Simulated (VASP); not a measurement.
# Re5Pd3 (R-3m) in VASP: single point with r2SCAN

Aim: the single point of Re5Pd3 with r2SCAN.

Everything below comes from runs of VASP 6.6.1. Logs are shortened: lines on timing, memory, paths and dates and some standing lists are left out, and cuts for length are marked.

## Step 1: The cell of the first run

Symmetry: R-3m, No. 166, trigonal system. Conventional cell: a = 5.471 Å, b = 5.471 Å, c = 13.512 Å, α = 90.00°, β = 90.00°, γ = 120.00°. Within 3.6 Å of Re (site symmetry 2/m) lie 8 Re at 2.74 to 2.75 Å and 4 Pd at 2.75 Å. Re (site symmetry -3m) has 6 Pd at 2.74 Å and 6 Re at 2.75 Å within 3.6 Å. Re (site symmetry -3m) has 6 Re at 2.74 Å and 6 Pd at 2.75 Å within 3.6 Å. Within 3.6 Å of Pd (site symmetry 2/m) lie 8 Re at 2.74 to 2.75 Å and 4 Pd at 2.74 Å.

## Step 2: Single point, r2SCAN

Input file POSCAR:

```
Re5Pd3
1.0
    0.0000000000      3.8686476297      3.8686476297
    3.8899265009     -0.0212788712      3.8899265009
    3.8686476297      3.8686476297      0.0000000000
Re Pd
5 3
Direct
    0.0000000000      0.0000000000      0.0000000000
    0.0000000000      0.0000000000      0.5000000000
    0.0000000000      0.5000000000      0.0000000000
    0.5000000000      0.0000000000      0.0000000000
    0.5000000000      0.0000000000      0.5000000000
    0.0000000000      0.5000000000      0.5000000000
    0.5000000000      0.5000000000      0.0000000000
    0.5000000000      0.5000000000      0.5000000000
```

Input file INCAR.step1:

```
SYSTEM = Re5Pd3
PREC = Accurate
ENCUT = 660
ISMEAR = 0
SIGMA = 0.1
LREAL = .FALSE.
LASPH = .TRUE.
NELM = 120
NBANDS = 42
GGA = PE
ALGO = Normal
EDIFF = 1E-5
LWAVE = .TRUE.
LCHARG = .FALSE.
GGA_COMPAT = .FALSE.
```

Input file INCAR.step2:

```
SYSTEM = Re5Pd3
PREC = Accurate
ENCUT = 660
EDIFF = 1E-6
ISMEAR = 0
SIGMA = 0.1
LREAL = .FALSE.
LASPH = .TRUE.
NELM = 120
ALGO = Normal
ISIF = 2
LWAVE = .FALSE.
LCHARG = .FALSE.
METAGGA = R2SCAN
LMIXTAU = .TRUE.
NBANDS = 42
ISTART = 1
GGA_COMPAT = .FALSE.
```

Input file KPOINTS:

```
Automatic mesh
0
G
  6 6 6
  0 0 0
```

Potentials or basis: VASP PAW PBE potentials, release 64 (Re, Pd).

Launch:

```
$ cat potpaw_PBE.64/Re/POTCAR potpaw_PBE.64/Pd/POTCAR > POTCAR
$ cp INCAR.step1 INCAR
$ mpirun -np 1 vasp_std > vasp.out
$ cp INCAR.step2 INCAR
$ mpirun -np 1 vasp_std > vasp.out
```

OUTCAR:

```text
SYSTEM = Re5Pd3
   PREC = Accurate
   ENCUT = 660
   EDIFF = 1E-6
   ISMEAR = 0
   LREAL = .FALSE.
   LASPH = .TRUE.
   NELM = 120
   ISIF = 2
   METAGGA = R2SCAN
   ISTART = 1

 ion  position               nearest neighbor table
   1  0.000  0.000  0.000-   2 2.74   4 2.74   2 2.74   5 2.74   4 2.74   5 2.74   3 2.75   6 2.75
                             7 2.75   3 2.75   6 2.75   7 2.75
   2  0.000  0.000  0.500-   1 2.74   5 2.74   1 2.74   4 2.74   4 2.74   5 2.74   3 2.75   6 2.75
                             8 2.75   3 2.75   6 2.75   8 2.75
   3  0.000  0.500  0.000-   6 2.74   7 2.74   6 2.74   8 2.74   7 2.74   8 2.74   1 2.75   2 2.75
                             4 2.75   4 2.75   1 2.75   2 2.75
   4  0.500  0.000  0.000-   1 2.74   5 2.74   2 2.74   5 2.74   1 2.74   2 2.74   3 2.75   7 2.75
                             8 2.75   7 2.75   8 2.75   3 2.75
   5  0.500  0.000  0.500-   2 2.74   4 2.74   1 2.74   4 2.74   1 2.74   2 2.74   6 2.75   7 2.75
                             8 2.75   8 2.75   7 2.75   6 2.75
   6  0.000  0.500  0.500-   3 2.74   8 2.74   3 2.74   7 2.74   7 2.74   8 2.74   1 2.75   2 2.75
                             5 2.75   5 2.75   2 2.75   1 2.75
   7  0.500  0.500  0.000-   3 2.74   8 2.74   6 2.74   8 2.74   3 2.74   6 2.74   1 2.75   4 2.75
                             5 2.75   1 2.75   4 2.75   5 2.75
   8  0.500  0.500  0.500-   6 2.74   7 2.74   3 2.74   7 2.74   3 2.74   6 2.74   2 2.75   4 2.75
                             5 2.75   2 2.75   4 2.75   5 2.75

  LATTYP: Found a trigonal (rhomboedric) cell.
 ALAT       =     5.5012279679
 COS(alpha) =     0.5054626876

  Lattice vectors:

 A1 = (   0.0212788712,  -3.8899265009,   3.8899265009)
 A2 = (   3.8899265009,  -3.8899265009,   0.0212788712)
 A3 = (   3.8899265009,  -0.0212788712,   3.8899265009)

Analysis of symmetry for initial positions (statically):
=====================================================================
 Subroutine PRICEL returns:
 Original cell was already a primitive cell.

 Routine SETGRP: Setting up the symmetry group for a
 trigonal (rhombohedral) supercell.

 Subroutine GETGRP returns: Found 12 space group operations
 (whereof  4 operations were pure point group operations)
 out of a pool of 12 trial point group operations.

The static configuration has the point symmetry C_2h.
 The point group associated with its full space group is D_3d.

Analysis of symmetry for dynamics (positions and initial velocities):
=====================================================================
 Subroutine PRICEL returns:
 Original cell was already a primitive cell.

 Routine SETGRP: Setting up the symmetry group for a
 trigonal (rhombohedral) supercell.

 Subroutine GETGRP returns: Found 12 space group operations
 (whereof  4 operations were pure point group operations)
 out of a pool of 12 trial point group operations.

The dynamic configuration has the point symmetry C_2h.
 The point group associated with its full space group is D_3d.

 Subroutine INISYM returns: Found 12 space group operations
 (whereof  4 operations are pure point group operations),
 and found     1 'primitive' translations

----------------------------------------------------------------------------------------

                                     Primitive cell

  volume of cell :     116.7551

  direct lattice vectors                    reciprocal lattice vectors
     0.000000000  3.868647630  3.868647630    -0.128891596  0.128891596  0.129596665
     3.889926501 -0.021278871  3.889926501     0.128186527 -0.128186527  0.128186527
     3.868647630  3.868647630  0.000000000     0.129596665  0.128891596 -0.128891596

  length of vectors
     5.471093946  5.501227968  5.471093946     0.223654606  0.222025577  0.223654606

  position of ions in fractional coordinates (direct lattice)
     0.000000000  0.000000000  0.000000000
     0.000000000  0.000000000  0.500000000
     0.000000000  0.500000000  0.000000000
     0.500000000  0.000000000  0.000000000
     0.500000000  0.000000000  0.500000000
     0.000000000  0.500000000  0.500000000
     0.500000000  0.500000000  0.000000000
     0.500000000  0.500000000  0.500000000

  ion indices of the primitive-cell ions
   primitive index   ion index
                 1           1
                 2           2
                 3           3
                 4           4
                 5           5
                 6           6
                 7           7
                 8           8

----------------------------------------------------------------------------------------

 KPOINTS: Automatic mesh

Automatic generation of k-mesh.
 Grid dimensions read from file:
 generate k-points for:    6    6    6

 Generating k-lattice:

  Cartesian coordinates                     Fractional coordinates (reciprocal lattice)
    -0.021481933  0.021481933  0.021599444     0.166666667  0.000000000  0.000000000
     0.021364421 -0.021364421  0.021364421     0.000000000  0.166666667  0.000000000
     0.021599444  0.021481933 -0.021481933     0.000000000  0.000000000  0.166666667

  Length of vectors
     0.037275768  0.037004263  0.037275768

  Shift w.r.t. Gamma in fractional coordinates (k-lattice)
     0.000000000  0.000000000  0.000000000

 Subroutine IBZKPT returns following result:
 ===========================================

 Found     32 irreducible k-points:

 Following reciprocal coordinates:
            Coordinates               Weight
  0.000000  0.000000  0.000000      1.000000
  0.166667  0.000000  0.000000      6.000000
  0.333333 -0.000000  0.000000      6.000000
  0.500000 -0.000000  0.000000      3.000000
  0.000000  0.166667  0.000000      2.000000
  0.166667  0.166667  0.000000      6.000000
[... 16 lines left out ...]
 -0.333333  0.000000  0.166667     12.000000
 -0.166667  0.000000  0.166667      6.000000
 [... further k-points ...]
   k-points           NKPTS =     32   k-points in BZ     NKDIM =     32   number of bands    NBANDS=     42
   number of dos      NEDOS =    301   number of ions     NIONS =      8
   total plane-waves  NPLWV = 110592
   dimension x,y,z NGX =    48 NGY =   48 NGZ =   48
   dimension x,y,z NGXF=    96 NGYF=   96 NGZF=   96
   ions per type =               5   3
   NGX,Y,Z   is equivalent  to a cutoff of  14.59, 14.51, 14.59 a.u.
   NGXF,Y,Z  is equivalent  to a cutoff of  29.17, 29.01, 29.17 a.u.
 SYSTEM =  Re5Pd3
   PREC   = accura    normal or accurate (medium, high low for compatibility)
   ISTART =      1    job   : 0-new  1-cont  2-samecut
   ICHARG =      0    charge: 1-file 2-atom 10-const
   ISPIN  =      1    spin polarized calculation?
   LNONCOLLINEAR =      F non collinear calculations
   LSORBIT =      F    spin-orbit coupling
   LASPH  =      T    aspherical Exc in radial PAW
   ENCUT  =  660.0 eV  48.51 Ry    6.96 a.u.  11.46 11.52 11.46*2*pi/ulx,y,z
   NELM   =    120;   NELMIN=  2; NELMDL=  0     # of ELM steps
   EDIFF  = 0.1E-05   stopping-criterion for ELM
   LREAL  =      F    real-space projection
   EDIFFG = 0.1E-04   stopping-criterion for IOM
   NSW    =      0    number of steps for IOM
   IBRION =     -1    ionic relax: 0-MD 1-quasi-New 2-CG
   NFREE  =      0    steps in history (QN), initial steepest desc. (CG)
   ISIF   =      2    stress and relaxation
   ISYM   =      2    0-nonsym 1-usesym 2-fastsym
   POTIM  = 0.5000    time-step for ionic-motion
   TEBEG  =    0.0;   TEEND  =   0.0 temperature during run
   PSTRESS=    0.0 pullay stress
   NELECT =      65.0000    total number of electrons
   NUPDOWN=      -1.0000    fix difference up-down
   EMIN   =  10.00;   EMAX   =-10.00  energy-range for DOS
   EFERMI =   0.00;   METHOD = LEGACY
   ISMEAR =     0;   SIGMA  =   0.10  broadening in eV -4-tet -1-fermi 0-gaus
   EFERMI_NEDOS =   21; number of points for ismear=-14 and -15
   IALGO  =     38    algorithm
   IMIX   =      4    mixing-type and parameters
     AMIX     =   0.40;   BMIX     =  1.00
     AMIX_MAG =   1.60;   BMIX_MAG =  1.00
  volume/ion in A,a.u.               =      14.59        98.49
  Fermi-wavevector in a.u.,A,eV,Ry     =   1.346751  2.544990 24.677406  1.813738
  Thomas-Fermi vector in A             =   2.474557
   LORBIT       =      0    0 simple, 1 ext, 2 COOP (PROOUT), +10 PAW based schemes
   METAGGA = R2SCAN    functional components
   LHFCALC =     F    Hartree Fock is set to
   AEXX    =    0.0000 exact exchange contribution
   IVDW    =     0    specifies the selected vdW correction
   LEPSILON=     F    determine dielectric tensor
   LRPA    =     F    only Hartree local field effects (RPA)
 non-spin polarized calculation
 Gauss-broadening in eV      SIGMA  =   0.10
  energy-cutoff  :      660.00
  volume of cell :      116.76
 maximum number of plane-waves:      4525
 NGX is ok and might be reduce to    48
   NGX = 23   NGY = 23   NGZ = 23

 number of electron      65.0000000 magnetization

 Free energy of the ion-electron system (eV)
  ---------------------------------------------------
  ext. energy  EPLUGINS =         0.00000000
  ---------------------------------------------------
  free energy    TOTEN  =      -329.74222430 eV

  energy without entropy =     -329.69730290  energy(sigma->0) =     -329.71976360

 E-fermi :   9.1103     XC(G=0): -14.8300

 val. band max:        9.1090331860   @ k =   0.0000   0.1667   0.0000
 cond. band min:       9.1116113809   @ k =  -0.3333   0.3333   0.0000
 fundamental gap:      0.0025781949
 Fermi energy:         9.1102720612

 k-point     1 :       0.0000    0.0000    0.0000
  band No.  band energies     occupation
      1      -0.8702      2.00000
      2       1.8698      2.00000
      3       1.9248      2.00000
      4       1.9248      2.00000
      5       2.0309      2.00000
      6       2.2527      2.00000
[... 34 lines left out ...]
     41      11.7556      0.00000
     42      11.9082      0.00000
[... 994 lines left out ...]
      2       2.2190      2.00000
      3       2.2782      2.00000
      4       2.5132      2.00000
      5       2.5303      2.00000
      6       2.6796      2.00000
[... 34 lines left out ...]
     41      12.2009      0.00000
     42      12.2781      0.00000

 [... further k-points ...]

------------------------ aborting loop because EDIFF is reached ----------------------------------------

  FORCE on cell =-STRESS in cart. coord.  units (eV):
  Direction    XX          YY          ZZ          XY          YZ          ZX
  --------------------------------------------------------------------------------------
  -------------------------------------------------------------------------------------
  Total        0.2526749      0.2526749      0.2526749     -0.0053237     -0.0053237      0.0053237
  in kB        3.4673429      3.4673429      3.4673429     -0.0730543     -0.0730543      0.0730543
  external PRESSURE =       3.4673429 kB  Pullay stress =       0.0000000 kB

 VOLUME and BASIS-vectors are now :
 -----------------------------------------------------------------------------
  energy-cutoff  :      660.00
  volume of cell :      116.76
      direct lattice vectors                 reciprocal lattice vectors
     0.000000000  3.868647630  3.868647630    -0.128891596  0.128891596  0.129596665
     3.889926501 -0.021278871  3.889926501     0.128186527 -0.128186527  0.128186527
     3.868647630  3.868647630  0.000000000     0.129596665  0.128891596 -0.128891596

 POSITION                                       TOTAL-FORCE (eV/Angst)
 -----------------------------------------------------------------------------------
      0.00000      0.00000      0.00000         0.000000     -0.000000      0.000000
      1.93432      1.93432      0.00000         0.000000      0.000000     -0.000000
      1.94496     -0.01064      1.94496        -0.000000     -0.000000      0.000000
      0.00000      1.93432      1.93432        -0.000000     -0.000000     -0.000000
      1.93432      3.86865      1.93432        -0.000000     -0.000000      0.000000
      3.87929      1.92368      1.94496        -0.000000     -0.000000      0.000000
      1.94496      1.92368      3.87929        -0.000000     -0.000000      0.000000
      3.87929      3.85801      3.87929        -0.000000      0.000000      0.000000
 -----------------------------------------------------------------------------------
    total drift:                               -0.000000      0.000000      0.000000

  FREE ENERGIE OF THE ION-ELECTRON SYSTEM (eV)
  ---------------------------------------------------
  free  energy   TOTEN  =      -329.7422242974 eV

  energy  without entropy=     -329.6973029000  energy(sigma->0) =     -329.71976360
```

It took 12 min on 1 thread of Intel Xeon 6975P-C (Granite Rapids), shared host; peak memory 0.47 GiB.

What came out:

```yaml
Free_energy: -329.7422 eV
Pressure: 0.3 GPa
Band_gap_on_the_k_mesh: zero (an odd number of electrons rules out a gap without spin polarisation)
```

Caveat: the PAW data sets were made with another functional, which shifts forces and pressure a little; spin-orbit coupling is left out, which moves the levels of the heavy elements.
